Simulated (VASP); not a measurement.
# RbNaF2 (R-3m) in VASP: a series of runs, part 2 of 2

VASP 6.6.1. The steps go on from the part before.

## (3) G0W0 quasiparticle levels, PBE

The input, POSCAR:

```
RbNaF2
1.0
    1.7868266311      1.0316248365      6.0682659587
   -1.7868266311      1.0316248365      6.0682659587
    0.0000000000     -2.0632496730      6.0682659587
Na Rb F
1 1 2
Direct
    1.0000000000      0.0000000000      0.0000000000
    0.5000000000      0.5000000000      0.5000000000
    0.2654701795      0.2654701795      0.2654701795
    0.7345298205      0.7345298205      0.7345298205
```

The input, INCAR.step1:

```
ALGO     = Normal         # electronic algorithm
EDIFF    = 1E-8           # SCF threshold, eV
ENCUT    = 500            # plane-wave cutoff, eV
GGA      = PE             # functional
ISMEAR   = 0              # smearing method
LASPH    = True           # aspherical terms in the spheres
LCHARG   = False          # write CHGCAR
LREAL    = False          # projectors in reciprocal space
LWAVE    = True           # write WAVECAR
NELM     = 80             # most SCF steps
PREC     = Accurate       # precision mode
SIGMA    = 0.01           # smearing width, eV
```

The input, INCAR.step2:

```
ALGO     = Exact          # electronic algorithm
EDIFF    = 1E-8           # SCF threshold, eV
ENCUT    = 500            # plane-wave cutoff, eV
GGA      = PE             # functional
ISMEAR   = 0              # smearing method
ISTART   = 1            
LASPH    = True           # aspherical terms in the spheres
LCHARG   = False          # write CHGCAR
LOPTICS  = True           # frequency-dependent dielectric function
LREAL    = False          # projectors in reciprocal space
LWAVE    = True           # write WAVECAR
NBANDS   = 268            # bands
NELM     = 1              # most SCF steps
PREC     = Accurate       # precision mode
SIGMA    = 0.01           # smearing width, eV
```

The input, INCAR.step3:

```
ALGO     = EVGW0          # electronic algorithm
EDIFF    = 1E-8           # SCF threshold, eV
ENCUT    = 500            # plane-wave cutoff, eV
ENCUTGW  = 140.0          # cutoff of the response function
GGA      = PE             # functional
ISMEAR   = 0              # smearing method
ISTART   = 1            
LASPH    = True           # aspherical terms in the spheres
LCHARG   = False          # write CHGCAR
LREAL    = False          # projectors in reciprocal space
LWAVE    = False          # write WAVECAR
NBANDS   = 268            # bands
NBANDSGW = 24           
NELMGW   = 1            
NOMEGA   = 48             # frequency points
PREC     = Accurate       # precision mode
PRECFOCK = Fast         
SIGMA    = 0.01           # smearing width, eV
```

The input, KPOINTS:

```
k-points
0
Gamma
  4 4 4
```

Potentials or basis: VASP PAW PBE potentials, release 64 (Na_sv_GW, Rb_sv_GW, F_GW).

The run is started by

```bash
cat potpaw_PBE.64/Na_sv_GW/POTCAR potpaw_PBE.64/Rb_sv_GW/POTCAR potpaw_PBE.64/F_GW/POTCAR > POTCAR
cp INCAR.step1 INCAR
mpirun -np 1 vasp_std > vasp.out
cp INCAR.step2 INCAR
mpirun -np 1 vasp_std > vasp.out
cp INCAR.step3 INCAR
mpirun -np 1 vasp_std > vasp.out
```

OUTCAR:

```text
EDIFF = 1E-8
   ENCUT = 500
   ENCUTGW = 140.0
   GGA = PE
   ISMEAR = 0
   ISTART = 1
   LASPH = True
   LREAL = False
   NELMGW = 1
   PREC = Accurate
   PRECFOCK = Fast

 ion  position               nearest neighbor table
   1  0.000  0.000  0.000-
   2  0.500  0.500  0.500-
   3  0.265  0.265  0.265-
   4  0.735  0.735  0.735-

  LATTYP: Found a trigonal (rhomboedric) cell.
 ALAT       =     6.4094345272
 COS(alpha) =     0.8445626449

  Lattice vectors:

 A1 = (   1.7868266311,   1.0316248365,   6.0682659587)
 A2 = (  -1.7868266311,   1.0316248365,   6.0682659587)
 A3 = (   0.0000000000,  -2.0632496730,   6.0682659587)

Analysis of symmetry for initial positions (statically):
=====================================================================
 Subroutine PRICEL returns:
 Original cell was already a primitive cell.

 Routine SETGRP: Setting up the symmetry group for a
 trigonal (rhombohedral) supercell.

 Subroutine GETGRP returns: Found 12 space group operations
[... 125 lines left out ...]
   EFERMI_NEDOS =   21; number of points for ismear=-14 and -15
   IALGO  =     38    algorithm
   IMIX   =      4    mixing-type and parameters
     AMIX     =   0.40;   BMIX     =  1.00
     AMIX_MAG =   1.60;   BMIX_MAG =  1.00
  volume/ion in A,a.u.               =      16.78       113.23
  Fermi-wavevector in a.u.,A,eV,Ry     =   1.278944  2.416853 22.255013  1.635697
  Thomas-Fermi vector in A             =   2.411458
   LORBIT       =      0    0 simple, 1 ext, 2 COOP (PROOUT), +10 PAW based schemes
   GGA     = PE    functional components
   LHFCALC =     T    Hartree Fock is set to
   PRECFOCK=fast      Normal, Fast or Accurate (Low or Medium for compatibility)
   ENCUT4O =  -1.0   cutoff for four orbital integrals eV
   NKREDX  =     1    reduce k-point grid by
   NKREDY  =     1    reduce k-point grid by
   NKREDZ  =     1    reduce k-point grid by
   AEXX    =    1.0000 exact exchange contribution
   HFSCREEN=    0.0000 screening length (either q_TF or 0.3 A-1)
   HFSCREENC=   0.0000 screening length for correlation (either q_TF or 0.3 A-1)
   ENCUTFOCK=  -1.0 apply spherical cutoff to Coloumb kernel
   IVDW    =     0    specifies the selected vdW correction
   LEPSILON=     F    determine dielectric tensor
   LRPA    =     F    only Hartree local field effects (RPA)
   LRPAFORCE           =     F    calculate RPA forces
   ENCUTGW             = 140.0    cutoff for response function in eV
   ENCUTGWSOFT         = 112.0    soft cutoff for Coulomb kernel in GW response function in eV
   ENCUTLF             =  -1.0    cutoff for local field effects
   NELMGW              =     1    number of iterations in solving QP/BSE equation
   NELMHF              =     1    number of iterations in the inner HF iteration
   NKREDLFX            =     1    NKREDLFY  =   1   NKREDLFZ  =   1
 non-spin polarized calculation
 Gauss-broadening in eV      SIGMA  =   0.01
  energy-cutoff  :      500.00
  volume of cell :       67.12
 maximum number of plane-waves:      1745
 NGX is ok and might be reduce to    48
  NGX = 28; NGY = 28; NGZ = 28
   NGX = 23   NGY = 23   NGZ = 23
 maximum number of plane-waves:       261
 NGX is ok and might be reduce to    28

 QP shifts <psi_nk| G(iteration)W_0 |psi_nk>: iteration 1
 for sc-GW calculations column KS-energies equals QP-energies in previous step
 and V_xc(KS)=  KS-energies - (<T + V_ion + V_H > + <T+V_H+V_ion>^1  + <V_x>^1)

 k-point   1 :       0.0000    0.0000    0.0000
  band No.  KS-energies  QP-energies   sigma(KS)   V_xc(KS)     V^pw_x(r,r')   Z            occupation Imag(sigma)

      1     -48.4354     -58.4480     -41.6404     -29.2723     -49.1330       0.8095       2.0000       0.4207
      2     -24.5204     -26.7496     -19.4664     -16.3939     -26.9858       0.7255       2.0000       1.4218
      3     -20.6527     -26.3270     -33.5381     -26.4891     -39.8180       0.8050       2.0000       0.4251
      4     -20.3380     -26.7517     -35.9677     -28.3521     -41.4169       0.8422       2.0000       0.1797
      5     -20.3380     -26.7517     -35.9677     -28.3521     -41.4169       0.8422       2.0000       0.1797
      6     -19.9729     -23.8877     -28.1616     -22.8482     -36.8327       0.7368       2.0000       1.0540
[... 352 lines left out ...]
     23      12.3071      14.4254      -8.7678     -11.2125      -5.3061       0.8665       0.0000      -0.1599
     24      13.0416      14.0919      -5.9886      -7.2033      -2.6082       0.8647       0.0000      -0.2273
```

OUTCAR.step1:

```text
EDIFF = 1E-8
   ENCUT = 500
   GGA = PE
   ISMEAR = 0
[... 515 lines left out ...]
      0.00000      0.00000      0.00000         0.000000     -0.000000     -0.000000
      0.00000      0.00000      9.10240        -0.000000     -0.000000     -0.000000
      0.00000      0.00000      4.83283         0.000000     -0.000000     -0.051097
      0.00000      0.00000     13.37197         0.000000      0.000000      0.051097
 -----------------------------------------------------------------------------------
    total drift:                                0.000000      0.000000     -0.000000

  FREE ENERGIE OF THE ION-ELECTRON SYSTEM (eV)
  ---------------------------------------------------
  free  energy   TOTEN  =       -20.6690263134 eV

  energy  without entropy=      -20.6690263134  energy(sigma->0) =      -20.66902631
```

It took 37 min on 1 thread of AMD EPYC 9R45 (Zen 5), shared host; peak memory 1.2 GiB.

What came out:

```yaml
Quasiparticle_gap: 9.32 eV
Least_direct_quasiparticle_gap: 9.32 eV
Band_gap_of_the_starting_levels_on_the_mesh: 5.85 eV
Least_direct_gap_of_the_starting_levels_on_the_mesh: 5.85 eV
```

Caveat: the k points lie up to 0.51 Å⁻¹ apart; bands, screening cutoff and mesh are small and nothing is extrapolated, so the quasiparticle values aren't converged.

## (4) G0W0 quasiparticle levels, PBE

POSCAR is that of step 3.

The input, INCAR.step1:

```
SYSTEM = RbNaF2
PREC     = Accurate       ! precision mode
ENCUT    = 500            ! plane-wave cutoff, eV
EDIFF    = 1E-8           ! SCF threshold, eV
ISMEAR   = 0              ! smearing method
SIGMA    = 0.01           ! smearing width, eV
LREAL    = .FALSE.        ! projectors in reciprocal space
LASPH    = .TRUE.         ! aspherical terms in the spheres
NELM     = 80             ! most SCF steps
ALGO     = Normal         ! electronic algorithm
LWAVE    = .TRUE.         ! write WAVECAR
LCHARG   = .FALSE.        ! write CHGCAR
GGA      = PE             ! functional
```

The input, INCAR.step2:

```
SYSTEM = RbNaF2
PREC     = Accurate       ! precision mode
ENCUT    = 500            ! plane-wave cutoff, eV
EDIFF    = 1E-8           ! SCF threshold, eV
ISMEAR   = 0              ! smearing method
SIGMA    = 0.01           ! smearing width, eV
LREAL    = .FALSE.        ! projectors in reciprocal space
LASPH    = .TRUE.         ! aspherical terms in the spheres
NELM     = 1              ! most SCF steps
ALGO     = Exact          ! electronic algorithm
LWAVE    = .TRUE.         ! write WAVECAR
LCHARG   = .FALSE.        ! write CHGCAR
GGA      = PE             ! functional
NBANDS   = 268            ! bands
LOPTICS  = .TRUE.         ! frequency-dependent dielectric function
ISTART   = 1
```

The input, INCAR.step3:

```
SYSTEM = RbNaF2
PREC     = Accurate       ! precision mode
ENCUT    = 500            ! plane-wave cutoff, eV
EDIFF    = 1E-8           ! SCF threshold, eV
ISMEAR   = 0              ! smearing method
SIGMA    = 0.01           ! smearing width, eV
LREAL    = .FALSE.        ! projectors in reciprocal space
LASPH    = .TRUE.         ! aspherical terms in the spheres
ALGO     = EVGW0          ! electronic algorithm
LWAVE    = .FALSE.        ! write WAVECAR
LCHARG   = .FALSE.        ! write CHGCAR
GGA      = PE             ! functional
NELMGW   = 1            
NBANDS   = 268            ! bands
ENCUTGW  = 140.0          ! cutoff of the response function
NOMEGA   = 48             ! frequency points
PRECFOCK = Fast         
ISTART   = 1            
NBANDSGW = 24
```

The input, KPOINTS:

```
Automatic mesh
0
G
  4 4 4
  0 0 0
```

Potentials or basis: VASP PAW PBE potentials, release 64 (Na_sv_GW, Rb_sv_GW, F_GW).

The run is started by

```bash
cat potpaw_PBE.64/Na_sv_GW/POTCAR potpaw_PBE.64/Rb_sv_GW/POTCAR potpaw_PBE.64/F_GW/POTCAR > POTCAR
cp INCAR.step1 INCAR
mpirun -np 1 vasp_std > vasp.out
cp INCAR.step2 INCAR
mpirun -np 1 vasp_std > vasp.out
cp INCAR.step3 INCAR
mpirun -np 1 vasp_std > vasp.out
```

OUTCAR:

```text
SYSTEM = RbNaF2
   PREC = Accurate
   ENCUT = 500
   EDIFF = 1E-8
   ISMEAR = 0
   LREAL = .FALSE.
   LASPH = .TRUE.
   GGA = PE
   NELMGW = 1
   ENCUTGW = 140.0
   PRECFOCK = Fast
   ISTART = 1

 ion  position               nearest neighbor table
   1  0.000  0.000  0.000-
   2  0.500  0.500  0.500-
   3  0.265  0.265  0.265-
   4  0.735  0.735  0.735-

  LATTYP: Found a trigonal (rhomboedric) cell.
 ALAT       =     6.4094345272
 COS(alpha) =     0.8445626449

  Lattice vectors:

 A1 = (   1.7868266311,   1.0316248365,   6.0682659587)
 A2 = (  -1.7868266311,   1.0316248365,   6.0682659587)
 A3 = (   0.0000000000,  -2.0632496730,   6.0682659587)

Analysis of symmetry for initial positions (statically):
=====================================================================
 Subroutine PRICEL returns:
 Original cell was already a primitive cell.

 Routine SETGRP: Setting up the symmetry group for a
 trigonal (rhombohedral) supercell.

 Subroutine GETGRP returns: Found 12 space group operations
 (whereof 12 operations were pure point group operations)
 out of a pool of 12 trial point group operations.

The static configuration has the point symmetry D_3d.

Analysis of symmetry for dynamics (positions and initial velocities):
=====================================================================
 Subroutine PRICEL returns:
 Original cell was already a primitive cell.

 Routine SETGRP: Setting up the symmetry group for a
 trigonal (rhombohedral) supercell.

 Subroutine GETGRP returns: Found 12 space group operations
 (whereof 12 operations were pure point group operations)
 out of a pool of 12 trial point group operations.

The dynamic configuration has the point symmetry D_3d.
[... 77 lines left out ...]
   dimension x,y,z NGXF=    96 NGYF=   96 NGZF=   96
   ions per type =               1   1   2
   NGX,Y,Z   is equivalent  to a cutoff of  12.45, 12.45, 12.45 a.u.
   NGXF,Y,Z  is equivalent  to a cutoff of  24.90, 24.90, 24.90 a.u.
 SYSTEM =  RbNaF2
   PREC   = accura    normal or accurate (medium, high low for compatibility)
   ISTART =      1    job   : 0-new  1-cont  2-samecut
   ICHARG =      0    charge: 1-file 2-atom 10-const
   ISPIN  =      1    spin polarized calculation?
   LNONCOLLINEAR =      F non collinear calculations
   LSORBIT =      F    spin-orbit coupling
   LASPH  =      T    aspherical Exc in radial PAW
   ENCUT  =  500.0 eV  36.75 Ry    6.06 a.u.  11.69 11.69 11.69*2*pi/ulx,y,z
   NELM   =     60;   NELMIN=  2; NELMDL=  0     # of ELM steps
   EDIFF  = 0.1E-07   stopping-criterion for ELM
   LREAL  =      F    real-space projection
   EDIFFG = 0.1E-06   stopping-criterion for IOM
   NSW    =      0    number of steps for IOM
   IBRION =     -1    ionic relax: 0-MD 1-quasi-New 2-CG
   NFREE  =      0    steps in history (QN), initial steepest desc. (CG)
   ISIF   =      0    stress and relaxation
   ISYM   =      3    0-nonsym 1-usesym 2-fastsym
   POTIM  = 0.5000    time-step for ionic-motion
   TEBEG  =    0.0;   TEEND  =   0.0 temperature during run
   PSTRESS=    0.0 pullay stress
   NELECT =      32.0000    total number of electrons
   NUPDOWN=      -1.0000    fix difference up-down
   EMIN   =  10.00;   EMAX   =-10.00  energy-range for DOS
   EFERMI =   0.00;   METHOD = LEGACY
   ISMEAR =     0;   SIGMA  =   0.01  broadening in eV -4-tet -1-fermi 0-gaus
   EFERMI_NEDOS =   21; number of points for ismear=-14 and -15
   IALGO  =     38    algorithm
   IMIX   =      4    mixing-type and parameters
     AMIX     =   0.40;   BMIX     =  1.00
     AMIX_MAG =   1.60;   BMIX_MAG =  1.00
  volume/ion in A,a.u.               =      16.78       113.23
  Fermi-wavevector in a.u.,A,eV,Ry     =   1.278944  2.416853 22.255013  1.635697
  Thomas-Fermi vector in A             =   2.411458
   LORBIT       =      0    0 simple, 1 ext, 2 COOP (PROOUT), +10 PAW based schemes
   GGA     = PE    functional components
   LHFCALC =     T    Hartree Fock is set to
   PRECFOCK=fast      Normal, Fast or Accurate (Low or Medium for compatibility)
   ENCUT4O =  -1.0   cutoff for four orbital integrals eV
   NKREDX  =     1    reduce k-point grid by
   NKREDY  =     1    reduce k-point grid by
   NKREDZ  =     1    reduce k-point grid by
   AEXX    =    1.0000 exact exchange contribution
   HFSCREEN=    0.0000 screening length (either q_TF or 0.3 A-1)
   HFSCREENC=   0.0000 screening length for correlation (either q_TF or 0.3 A-1)
   ENCUTFOCK=  -1.0 apply spherical cutoff to Coloumb kernel
   IVDW    =     0    specifies the selected vdW correction
   LEPSILON=     F    determine dielectric tensor
   LRPA    =     F    only Hartree local field effects (RPA)
   LRPAFORCE           =     F    calculate RPA forces
   ENCUTGW             = 140.0    cutoff for response function in eV
   ENCUTGWSOFT         = 112.0    soft cutoff for Coulomb kernel in GW response function in eV
   ENCUTLF             =  -1.0    cutoff for local field effects
   NELMGW              =     1    number of iterations in solving QP/BSE equation
   NELMHF              =     1    number of iterations in the inner HF iteration
   NKREDLFX            =     1    NKREDLFY  =   1   NKREDLFZ  =   1
 non-spin polarized calculation
 Gauss-broadening in eV      SIGMA  =   0.01
  energy-cutoff  :      500.00
  volume of cell :       67.12
 maximum number of plane-waves:      1745
 NGX is ok and might be reduce to    48
  NGX = 28; NGY = 28; NGZ = 28
   NGX = 23   NGY = 23   NGZ = 23
 maximum number of plane-waves:       261
 NGX is ok and might be reduce to    28

 QP shifts <psi_nk| G(iteration)W_0 |psi_nk>: iteration 1
 for sc-GW calculations column KS-energies equals QP-energies in previous step
 and V_xc(KS)=  KS-energies - (<T + V_ion + V_H > + <T+V_H+V_ion>^1  + <V_x>^1)

 k-point   1 :       0.0000    0.0000    0.0000
  band No.  KS-energies  QP-energies   sigma(KS)   V_xc(KS)     V^pw_x(r,r')   Z            occupation Imag(sigma)

      1     -48.4354     -58.4480     -41.6404     -29.2723     -49.1330       0.8095       2.0000       0.4207
      2     -24.5204     -26.7496     -19.4664     -16.3939     -26.9858       0.7255       2.0000       1.4218
      3     -20.6527     -26.3270     -33.5381     -26.4891     -39.8180       0.8050       2.0000       0.4251
      4     -20.3380     -26.7517     -35.9677     -28.3521     -41.4169       0.8422       2.0000       0.1797
      5     -20.3380     -26.7517     -35.9677     -28.3521     -41.4169       0.8422       2.0000       0.1797
      6     -19.9729     -23.8877     -28.1616     -22.8482     -36.8327       0.7368       2.0000       1.0540
[... 352 lines left out ...]
     23      12.3071      14.4254      -8.7678     -11.2125      -5.3061       0.8665       0.0000      -0.1599
     24      13.0416      14.0919      -5.9886      -7.2033      -2.6082       0.8647       0.0000      -0.2273
```

It took 76 min on 1 thread of Intel Xeon Platinum 8259CL at 2.50GHz (Skylake/Cascade Lake), shared host; peak memory 1.2 GiB.

What came out:

```yaml
Quasiparticle_gap: 9.32 eV
Least_direct_quasiparticle_gap: 9.32 eV
Band_gap_of_the_starting_levels_on_the_mesh: 5.85 eV
Least_direct_gap_of_the_starting_levels_on_the_mesh: 5.85 eV
```

Caveat: the k points lie up to 0.51 Å⁻¹ apart; bands, screening cutoff and mesh are small and nothing is extrapolated, so the quasiparticle values aren't converged.
